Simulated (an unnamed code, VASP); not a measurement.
# Cross-check of Al5In4Ga7P16 (random zinc-blende (Al, Ga, In)P solid solution) between VASP and the unnamed code, part 2 of 3

Wanted: the spread between two codes on one cell, functional and k mesh. Of the first pair: The structure shown is the start of the unnamed-code relaxation below; VASP solves that cell, so the two are compared at the walk's first step.

VASP 6.6.1 and the unnamed code.

So far. Step 3 (VASP: single point, PBE, start cell, pair 1): The run ends at a pressure of 9.75 GPa, with forces up to 0.19 eV/Å.

## (4) Comparison

Known differences besides the potentials themselves: fixed occupations in the unnamed code, narrow Gaussian smearing in VASP; the cutoff is 420 eV in the unnamed code and 400 eV in VASP (PREC = Accurate, projectors in real space). Total energies have different zeros and are not compared.

Forces on 9 of the 64 atoms, those with the largest forces and the largest differences (eV/Å; atoms numbered as in POSCAR):

```
atom         unnamed x, y, z            VASP x, y, z
 Ga2   0.068, -0.086, -0.116   0.064, -0.085, -0.111
 Ga5    0.057, 0.010, -0.115    0.056, 0.010, -0.109
Ga14    0.034, 0.061, -0.124    0.034, 0.057, -0.119
 P15  -0.052, -0.120, -0.058  -0.053, -0.116, -0.058
 P17   0.089, -0.023, -0.117   0.087, -0.021, -0.115
 P23   -0.059, -0.111, 0.068   -0.056, -0.108, 0.068
 P26    0.079, 0.155, -0.091    0.080, 0.150, -0.093
Al55   -0.053, -0.016, 0.141   -0.053, -0.015, 0.141
Al58    -0.077, 0.079, 0.134    -0.075, 0.080, 0.134
```

The forces differ by 1.9 meV/Å r.m.s., which is 3.4 % of the r.m.s. force of 0.057 eV/Å (both taken over all components).

## (5) the unnamed code: relaxation, PBE

This run makes the geometry at which the two programs are then compared.

The structure compared here is the end of the unnamed-code relaxation.

This is the run of step 2 again, met here at its other cell.

## (6) VASP: single point, PBE, relaxed atoms in a fixed cell, pair 2

The same cell, functional and mesh now go to VASP, with its own data sets.

INCAR reads:

```
SYSTEM = Al5In4Ga7P16
PREC = Accurate
ENCUT = 500
EDIFF = 1E-06
NELM = 120
ISMEAR = 0
SIGMA = 0.01
LREAL = Auto
ALGO = Normal
GGA = PE
NBANDS = 288
LORBIT = 11
LWAVE = .FALSE.
LCHARG = .FALSE.
ISIF = 2
LASPH = .TRUE.
GGA_COMPAT = .FALSE.
EFERMI = MIDGAP
NCORE = 2
```

POSCAR reads:

```
Al5In4Ga7P16
1.0
   10.8722000000      0.0024900000     -0.0000900000
    0.0024900000     10.8573700000     -0.0027200000
   -0.0000900000     -0.0027200000     10.8492600000
Ga P In Al
14 32 8 10
Direct
    0.9916100000      0.9972300000      0.0007000000
    0.9971900000      0.9974300000      0.5001700000
    0.9893400000      0.2499700000      0.7503000000
    0.9993500000      0.7493900000      0.2502000000
    0.2501600000      0.5019300000      0.2530900000
    0.9941800000      0.7503900000      0.7503300000
    0.2470900000      0.7502300000      0.4985800000
    0.5082900000      0.0026900000      0.9994900000
    0.5047200000      0.2506100000      0.2502200000
    0.7504100000      0.0019500000      0.2479200000
    0.7478500000      0.2498600000      0.9986100000
    0.7493600000      0.4978900000      0.2476200000
    0.7518400000      0.7498100000      0.9981600000
    0.5024900000      0.4966300000      0.5000600000
    0.1223300000      0.1091200000      0.1255600000
    0.1238600000      0.3882300000      0.3771200000
    0.3826100000      0.1176800000      0.3665200000
    0.3833400000      0.3841000000      0.1339900000
    0.1095500000      0.1264500000      0.6251900000
    0.1091000000      0.3744000000      0.8750500000
    0.3913300000      0.1258900000      0.8729600000
    0.3905100000      0.3713200000      0.6276200000
    0.1171300000      0.6157500000      0.1313600000
    0.1241100000      0.8750300000      0.3747500000
    0.3691100000      0.6181600000      0.3842600000
    0.3764600000      0.8907200000      0.1227100000
    0.1149900000      0.6345200000      0.6191200000
    0.1094600000      0.8737900000      0.8755600000
    0.3902400000      0.6252200000      0.8776300000
    0.3839200000      0.8660800000      0.6160200000
    0.6282400000      0.1273000000      0.1249000000
    0.6277700000      0.3746800000      0.3750800000
    0.8663900000      0.1183100000      0.3831100000
    0.8662900000      0.3795700000      0.1166100000
    0.6266400000      0.1232700000      0.6252400000
    0.6271800000      0.3741700000      0.8757100000
    0.8709000000      0.1250600000      0.8776400000
    0.8719700000      0.3769300000      0.6230700000
    0.6327200000      0.6201600000      0.1189100000
    0.6265600000      0.8879600000      0.3749000000
    0.8784700000      0.6181900000      0.3673300000
    0.8723700000      0.8729200000      0.1267800000
    0.6199600000      0.6160300000      0.6322400000
    0.6274600000      0.8746800000      0.8747100000
    0.8729600000      0.6250300000      0.8728000000
    0.8786400000      0.8828500000      0.6338600000
    0.9956300000      0.2500600000      0.2508200000
    0.2519900000      0.2504500000      0.0029400000
    0.2509500000      0.9973300000      0.7479400000
    0.2522100000      0.2480500000      0.4987100000
    0.2477400000      0.7490600000      0.0028500000
    0.2488900000      0.5021900000      0.7480700000
    0.4988600000      0.7489000000      0.2503400000
    0.7511300000      0.7489700000      0.5028600000
    0.2495800000      0.9978600000      0.2516700000
    0.9932200000      0.5017700000      0.9991800000
    0.9965400000      0.5029900000      0.5005500000
    0.5017400000      0.0018700000      0.4998500000
    0.5103300000      0.2491600000      0.7504800000
    0.7491600000      0.0020900000      0.7529300000
    0.7478800000      0.2496900000      0.5022200000
    0.5063800000      0.4978600000      0.0010800000
    0.5043600000      0.7497400000      0.7501000000
    0.7498500000      0.4975200000      0.7519300000
```

KPOINTS reads:

```
Automatic mesh
0
Gamma
1 1 1
0 0 0
```

PAW data sets: Ga_d, P, In_d and Al (PBE family, release 64).

Run with:

```sh
$ mpirun -np 8 vasp_gam
```

Numbers of over 12 decimals in the logs are rounded to 6 here.

What it wrote:

```text
[... set-up lines as in an earlier step ...]
 entering main loop
       N       E                     dE             d eps       ncg     rms          rms(c)
DAV:   1     0.802305212300E+04    0.80231E+04   -0.18619E+05   600   0.235E+03
DAV:   2     0.198130864369E+04   -0.60417E+04   -0.57918E+04   576   0.705E+02
DAV:   3     0.487564731789E+02   -0.19326E+04   -0.18023E+04   712   0.280E+02
DAV:   4    -0.268205131093E+03   -0.31696E+03   -0.29326E+03   680   0.109E+02
[...]
DAV:  17    -0.289875923560E+03   -0.16242E-05   -0.23125E-05   768   0.387E-02    0.101E-02
DAV:  18    -0.289875925487E+03   -0.19272E-05   -0.19489E-05   696   0.131E-02    0.963E-03
DAV:  19    -0.289875926128E+03   -0.64113E-06   -0.65494E-06   440   0.787E-03
   1 F= -.28987593E+03 E0= -.28987593E+03  d E =0.000000E+00
```

Parts of OUTCAR (step 6):

```text
  Total       78.3372830     77.9994999     78.3093294      0.2152793     -0.1196740     -0.1662903
  in kB       98.0024537     97.5798762     97.9674828      0.2693213     -0.1497160     -0.2080345
  external PRESSURE =      97.8499376 kB  Pullay stress =       0.0000000 kB

 POSITION                                       TOTAL-FORCE (eV/Angst)
 -----------------------------------------------------------------------------------
     10.78347     10.82976      0.00479         0.003563      0.027762     -0.019853
     10.84409     10.83059      5.42367         0.011026     -0.023826     -0.031735
     10.75686      2.71444      8.13943         0.006803     -0.018418     -0.001715
     10.86698      8.13821      2.71236        -0.000232      0.032271     -0.002723
      2.72102      5.44957      2.74445         0.008487     -0.008476     -0.028568
     10.81072      8.14770      8.13839         0.003934     -0.026659     -0.000007
      2.68824      8.14478      5.40716        -0.000912      0.001704      0.011839
      5.52615      0.02775     10.84367         0.003552     -0.023927      0.013165
      5.48802      2.72154      2.71397        -0.008014     -0.017446      0.003014
      8.15859      0.02237      2.68968         0.006590     -0.006347     -0.022305
      8.13131      2.71197     10.83343         0.000610     -0.007647      0.003970
      8.14841      5.40697      2.68507        -0.005192      0.000416      0.031042
      8.17593      8.14012     10.82719        -0.004772     -0.000764      0.004263
      5.46436      5.39199      5.42388        -0.000073      0.020204     -0.030563
[...]
-----------------------------------------------------------------------------------
    total drift:                                0.030614     -0.010316      0.000783

  FREE ENERGIE OF THE ION-ELECTRON SYSTEM (eV)
  ---------------------------------------------------
  free  energy   TOTEN  =      -289.8759261285 eV

  energy  without entropy=     -289.8759261285  energy(sigma->0) =     -289.87592613

[... 1 part as in an earlier step ...]

[... 1 further part left out ...]
```

The run ends at a pressure of 9.78 GPa, with forces up to 0.041 eV/Å.

## (7) Comparison

What differs besides the data sets and the points named for the pairs above, as far as they apply: the cutoff is 420 eV in the unnamed code and 500 eV in VASP (PREC = Accurate, projectors in real space). Total energies have different zeros and are not compared.

The two programs side by side:

```
              quantity  unnamed  VASP  difference
        pressure (GPa)    9.89   9.78       +0.10
gap on the k mesh (eV)   1.394  1.392      +0.002
```

The largest component of a force difference here is 9 meV/Å. A gap on the mesh is an upper bound, since the band edges may lie between its points.

## (8) the unnamed code: relaxation, PBE

The two programs are compared at the cell with which this relaxation starts, whose forces are those of its first step. The cell compared in this pair holds 1422.84 Å³, against 1280.68 Å³ for the pair before.

The structure compared here is the start of the unnamed-code relaxation; VASP solves that cell, so the two are compared at the walk's first step.

input.yaml reads:

```yaml
crystal:
  lattice:
    - [11.26085, 0.11519, -9.0e-05]
    - [0.11503, 11.24549, -0.00282]
    - [-0.00012, -0.00282, 11.23706]
  atoms:
    - { symbol: Ga, position: [0.99264, 0.99723, 0.00067] }
    - { symbol: P, position: [0.12274, 0.11008, 0.1259] }
    - { symbol: In, position: [0.99569, 0.24995, 0.25073] }
    - { symbol: P, position: [0.12391, 0.38741, 0.37679] }
    - { symbol: Al, position: [0.24993, 0.99812, 0.25113] }
    - { symbol: P, position: [0.38179, 0.11795, 0.36764] }
    - { symbol: In, position: [0.25169, 0.24994, 0.00261] }
    - { symbol: P, position: [0.38287, 0.38355, 0.13301] }
    - { symbol: Ga, position: [0.99685, 0.9981, 0.50085] }
    - { symbol: P, position: [0.11056, 0.12661, 0.62509] }
    - { symbol: Ga, position: [0.99017, 0.25022, 0.75034] }
    - { symbol: P, position: [0.1099, 0.37472, 0.87529] }
    - { symbol: In, position: [0.25042, 0.99761, 0.74815] }
    - { symbol: P, position: [0.39051, 0.12607, 0.87286] }
    - { symbol: In, position: [0.25186, 0.24874, 0.49882] }
    - { symbol: P, position: [0.38968, 0.37111, 0.62758] }
    - { symbol: Al, position: [0.99327, 0.50126, 0.99929] }
    - { symbol: P, position: [0.11775, 0.61641, 0.13055] }
    - { symbol: Ga, position: [0.99929, 0.74886, 0.25022] }
    - { symbol: P, position: [0.12448, 0.8752, 0.37487] }
    - { symbol: Ga, position: [0.24984, 0.50166, 0.25314] }
    - { symbol: P, position: [0.36941, 0.61846, 0.38338] }
    - { symbol: In, position: [0.24798, 0.74948, 0.00248] }
    - { symbol: P, position: [0.376, 0.88949, 0.1232] }
    - { symbol: Al, position: [0.99709, 0.50286, 0.49991] }
    - { symbol: P, position: [0.1156, 0.63367, 0.61944] }
    - { symbol: Ga, position: [0.99458, 0.75057, 0.75029] }
    - { symbol: P, position: [0.11028, 0.87348, 0.87545] }
    - { symbol: In, position: [0.24946, 0.50192, 0.74847] }
    - { symbol: P, position: [0.38955, 0.62535, 0.87753] }
    - { symbol: Ga, position: [0.2475, 0.74994, 0.49881] }
    - { symbol: P, position: [0.38362, 0.86678, 0.61688] }
    - { symbol: Ga, position: [0.50703, 0.00259, 0.99945] }
    - { symbol: P, position: [0.62796, 0.12713, 0.12453] }
    - { symbol: Ga, position: [0.50424, 0.25047, 0.25031] }
    - { symbol: P, position: [0.62765, 0.37453, 0.37535] }
    - { symbol: Ga, position: [0.7499, 0.00191, 0.24873] }
    - { symbol: P, position: [0.86668, 0.11902, 0.3827] }
    - { symbol: Ga, position: [0.74794, 0.25013, 0.99849] }
    - { symbol: P, position: [0.86669, 0.37916, 0.11697] }
    - { symbol: Al, position: [0.5021, 0.0015, 0.49954] }
    - { symbol: P, position: [0.62641, 0.12367, 0.62559] }
    - { symbol: Al, position: [0.50951, 0.24917, 0.75051] }
    - { symbol: P, position: [0.62695, 0.37402, 0.87533] }
    - { symbol: Al, position: [0.74949, 0.00188, 0.75258] }
    - { symbol: P, position: [0.87096, 0.12506, 0.87728] }
    - { symbol: Al, position: [0.748, 0.24943, 0.50233] }
    - { symbol: P, position: [0.872, 0.37695, 0.62322] }
    - { symbol: Al, position: [0.50632, 0.49828, 0.00075] }
    - { symbol: P, position: [0.63212, 0.62008, 0.11923] }
    - { symbol: In, position: [0.49938, 0.74972, 0.25041] }
    - { symbol: P, position: [0.62648, 0.88728, 0.37526] }
    - { symbol: Ga, position: [0.74969, 0.49796, 0.24733] }
    - { symbol: P, position: [0.87824, 0.61841, 0.3681] }
    - { symbol: Ga, position: [0.75156, 0.74948, 0.9982] }
    - { symbol: P, position: [0.87238, 0.87331, 0.1265] }
    - { symbol: Ga, position: [0.50212, 0.49657, 0.50088] }
    - { symbol: P, position: [0.62053, 0.61678, 0.63196] }
    - { symbol: Al, position: [0.50416, 0.74913, 0.75016] }
    - { symbol: P, position: [0.62727, 0.87482, 0.87443] }
    - { symbol: Al, position: [0.74955, 0.4977, 0.75176] }
    - { symbol: P, position: [0.87315, 0.62477, 0.87289] }
    - { symbol: In, position: [0.75108, 0.74938, 0.50259] }
    - { symbol: P, position: [0.8784, 0.88205, 0.63352] }
kpoints:
  mp_grid: { grid: [1, 1, 1] }
hamiltonian:
  xc: pbe
  pseudopotentials: { kind: paw, paw: { folder: soft_1 } }
scf:
  occupations: { method: fixed }
output:
  forces: true
  eigenvalues: true
  stress: true
relax:
  f_tol: 0.05
  max_steps: 70
```

Run with:

```sh
$ dft run input.yaml --threads 4 --pin off --max-ram 8192MiB --backend cpu --events-out ev --progress --plain --runs-dir out
```

What it wrote:

```text
[...]
Crystal: 64 atoms, lattice volume = 1422.842 Å³
Basis set: ecut = 420 eV, 27803 PW (Γ), exchange–correlation on 160×160×160 points (8 copies of the dense FFT grid, shifted against one another)
Bands: 302, of which v1, the nominal top of the filled ones, is band 238 counted from 1 (237 counted from 0)
Symmetry: 1 space group operations
[...]
k-points: 1
[...]
- { symbol: Ga, position: [0.751411, 0.749464, 0.998586] }
[...]
- { symbol: Ga, position: [0.502179, 0.496783, 0.501268] }
    - { symbol: P, position: [0.620440, 0.616877, 0.631361] }
    - { symbol: Al, position: [0.503902, 0.749563, 0.750475] }
    - { symbol: P, position: [0.627268, 0.875004, 0.873652] }
    - { symbol: Al, position: [0.749558, 0.497605, 0.752258] }
    - { symbol: P, position: [0.873123, 0.624677, 0.872277] }
    - { symbol: In, position: [0.751284, 0.749282, 0.503885] }
    - { symbol: P, position: [0.878526, 0.882113, 0.632979] }
[key lines of the parts left out:]
P = ⅓ Tr σ = 0.0160 GPa (0.160 kbar)
```

It took 36 s on 4 threads of Arm Neoverse V2, shared host; peak memory 1.6 GiB.

(Continued in part 3 of 3.)

[Lines on the potential files, build, host, timing and source positions are cut from VASP's logs without a mark.]

[Logs are printed without paths, hosts, clocks, repeated set-up lines and the standing remarks that a program may print on its own settings, such as how far it seeks lower states.]

[Hosts, paths, dates, database ids (printed as entryN), source tags and the programs' standing remarks are cut or masked in the printed files.]

[VASP runs that did not converge can be left out without a line of their own.]
